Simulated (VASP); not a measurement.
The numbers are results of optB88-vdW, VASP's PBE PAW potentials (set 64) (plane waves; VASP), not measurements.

A VASP calculation is set up with these files.

POSCAR:
```
TiSe2 monolayer
1
    3.5502714379     0.0000000000     0.0000000000
   -1.7751357189     3.0746253267     0.0000000000
    0.0000000000     0.0000000000    19.1137299317
Se Ti
2 1
Direct
  0.6666670000   0.3333330000   0.4196150000
  0.3333330000   0.6666670000   0.5803850000
  0.0000000000   0.0000000000   0.5000000000
```

**KPOINTS**
```
K-points
0
Gamma
18 18 1
0 0 0
```

INCAR:
```
PARAM2  =  0.22
EDIFF  =  1E-5
PREC  =  Normal
PARAM1  =  0.1833333333
LREAL  =  .False.   ! projection in real space or not
ISMEAR  =  1
ISIF  =  4
NELM  =  100
LMAXMIX  =  4   ! l cut-off of mixed one-centre charges
LASPH  =  .True.   ! aspherical one-centre terms
AGGAC  =  0.0
LUSE_VDW  =  .True.
NSW  =  50
EDIFFG  =  -0.03   ! ionic stop
ALGO  =  Normal   ! blocked Davidson
LCHARG  =  .False.
IBRION  =  2   ! conjugate gradients
SYSTEM  =  TiSe2 monolayer
LWAVE  =  .True.
GGA  =  BO
NELMIN  =  4
ENCUT  =  400   ! plane-wave cut-off (eV)
SIGMA  =  0.1   ! width (eV)
```

POTCAR, in this order: Se Ti_sv (PBE.64 set). Program: vasp_std.

What VASP printed:

OSZICAR:
```
       N       E                     dE             d eps       ncg     rms          rms(c)
DAV:   1     0.156152420796E+03    0.15615E+03   -0.10172E+04  1480   0.993E+02
DAV:   2     0.514044745485E+01   -0.15101E+03   -0.14936E+03  1560   0.258E+02
DAV:   3    -0.140861608085E+02   -0.19227E+02   -0.19026E+02  2200   0.845E+01
DAV:   4    -0.148953098218E+02   -0.80915E+00   -0.80881E+00  1640   0.162E+01
DAV:   5    -0.149525720122E+02   -0.57262E-01   -0.57260E-01  1872   0.328E+00    0.123E+01
DAV:   6    -0.288232144850E+02   -0.13871E+02   -0.20117E+02  1864   0.491E+01    0.151E+01
DAV:   7    -0.116533940468E+02    0.17170E+02   -0.12720E+03  1336   0.134E+02    0.505E+00
DAV:   8    -0.119545660458E+02   -0.30117E+00   -0.81039E+00  1504   0.143E+01    0.412E+00
DAV:   9    -0.147309044850E+02   -0.27763E+01   -0.31582E+01  1624   0.162E+01    0.335E+00
DAV:  10    -0.118793413023E+02    0.28516E+01   -0.78904E+01  1488   0.115E+01    0.215E+00
DAV:  11    -0.118061480984E+02    0.73193E-01   -0.54119E-01  1424   0.508E+00    0.759E-01
DAV:  12    -0.117948331149E+02    0.11315E-01   -0.22844E-02  1400   0.105E+00    0.521E-01
DAV:  13    -0.117834083180E+02    0.11425E-01   -0.37506E-03  1552   0.265E-01    0.437E-01
DAV:  14    -0.200337944079E+02   -0.82504E+01   -0.78165E+01  1464   0.308E-01    0.676E+00
DAV:  15    -0.116972115411E+02    0.83366E+01   -0.56805E+02  1264   0.521E+01    0.547E-01
DAV:  16    -0.117545708969E+02   -0.57359E-01   -0.35205E-03  1352   0.475E-01    0.274E-01
DAV:  17    -0.117535740478E+02    0.99685E-03   -0.25952E-02  1432   0.524E-01    0.128E-01
DAV:  18    -0.117555036109E+02   -0.19296E-02   -0.87023E-04  1616   0.159E-01    0.909E-02
DAV:  19    -0.117559602888E+02   -0.45668E-03   -0.45663E-04  1288   0.882E-02    0.825E-02
DAV:  20    -0.117561358986E+02   -0.17561E-03   -0.75132E-04  1648   0.157E-01    0.644E-02
DAV:  21    -0.117559662819E+02    0.16962E-03   -0.14779E-04  1304   0.622E-02    0.670E-02
DAV:  22    -0.117559918184E+02   -0.25537E-04   -0.78958E-05  1472   0.473E-02    0.692E-02
DAV:  23    -0.117559898396E+02    0.19789E-05   -0.20203E-05  1048   0.320E-02
   1 F= -.11755990E+02 E0= -.11756005E+02  d E =-.117560E+02
       N       E                     dE             d eps       ncg     rms          rms(c)
DAV:   1    -0.117672517620E+02   -0.11260E-01   -0.33587E-01  1216   0.692E+00    0.551E-01
DAV:   2    -0.117655648230E+02    0.16869E-02   -0.91369E-02  1344   0.205E+00    0.539E-01
DAV:   3    -0.117616800082E+02    0.38848E-02   -0.44300E-02  1504   0.146E+00    0.228E-01
DAV:   4    -0.117612585672E+02    0.42144E-03   -0.54555E-03  1456   0.449E-01    0.621E-02
DAV:   5    -0.117612847469E+02   -0.26180E-04   -0.35087E-04  1496   0.128E-01    0.290E-02
DAV:   6    -0.117614231602E+02   -0.13841E-03   -0.15073E-04  1544   0.638E-02    0.151E-02
DAV:   7    -0.117613389399E+02    0.84220E-04   -0.16745E-04  1216   0.616E-02    0.153E-02
DAV:   8    -0.117612060902E+02    0.13285E-03   -0.14747E-04  1184   0.671E-02    0.930E-03
DAV:   9    -0.117613220447E+02   -0.11595E-03   -0.59465E-05  1072   0.507E-02    0.384E-03
DAV:  10    -0.117614998105E+02   -0.17777E-03   -0.12579E-04  1120   0.683E-02    0.278E-03
DAV:  11    -0.117613425067E+02    0.15730E-03   -0.86260E-05  1056   0.581E-02    0.136E-03
DAV:  12    -0.117612586255E+02    0.83881E-04   -0.44538E-05  1008   0.597E-02    0.815E-04
DAV:  13    -0.117611690824E+02    0.89543E-04   -0.61553E-05  1008   0.518E-02    0.456E-04
DAV:  14    -0.117611501478E+02    0.18935E-04   -0.94071E-06   832   0.319E-02    0.350E-04
DAV:  15    -0.117612226479E+02   -0.72500E-04   -0.26701E-05  1256   0.313E-02    0.163E-04
DAV:  16    -0.117612403316E+02   -0.17684E-04   -0.35065E-05  1496   0.278E-02    0.182E-04
DAV:  17    -0.117612738126E+02   -0.33481E-04   -0.19114E-05  1184   0.386E-02    0.281E-04
DAV:  18    -0.117612659523E+02    0.78604E-05   -0.20649E-05   928   0.317E-02
   2 F= -.11761266E+02 E0= -.11761385E+02  d E =-.527611E-02
```

### OUTCAR
```
------------------------ aborting loop because EDIFF is reached ----------------------------------------
  FORCE on cell =-STRESS in cart. coord.  units (eV):
  Direction    XX          YY          ZZ          XY          YZ          ZX
  --------------------------------------------------------------------------------------
  Total       -0.0423029     -0.0423029     -0.0795989     -0.0000000      0.0000000      0.0000000
  in kB       -0.3248493     -0.3248494     -0.6112491     -0.0000000      0.0000000      0.0000000
  external PRESSURE =      -0.4203159 kB  Pullay stress =       0.0000000 kB
  volume of cell :      208.64
      direct lattice vectors                 reciprocal lattice vectors
     3.539050276  0.000000000  0.000000000     0.282561682  0.163137060 -0.000000000
    -1.769525138  3.064907515 -0.000000000    -0.000000000  0.326274119  0.000000000
     0.000000000 -0.000000000 19.235128761    -0.000000000  0.000000000  0.051988215
  FREE ENERGIE OF THE ION-ELECTRON SYSTEM (eV)
  ---------------------------------------------------
  free  energy   TOTEN  =       -11.7612659523 eV

  energy  without entropy=      -11.7616230604  energy(sigma->0) =      -11.76138499

 reached required accuracy - stopping structural energy minimisation
```
(Selected blocks of OUTCAR.)

**CONTCAR**
```
TiSe2 monolayer
   1.00000000000000
     3.5390502758552782    0.0000000000000320    0.0000000000000000
    -1.7695251378777694    3.0649075151632057   -0.0000000000000000
     0.0000000000000000   -0.0000000000000000   19.2351287608561528
  Se              Ti
     2     1
Direct
     0.6666669999999968    0.3333330000000032    0.4193762350794893
     0.3333330000000032    0.6666669999999968    0.5806237649205107
     1.0000000000000000    0.0000000000000000    0.5000000000000000
```

The cell is a sheet with vacuum, built from TiSe2 (1T layered).
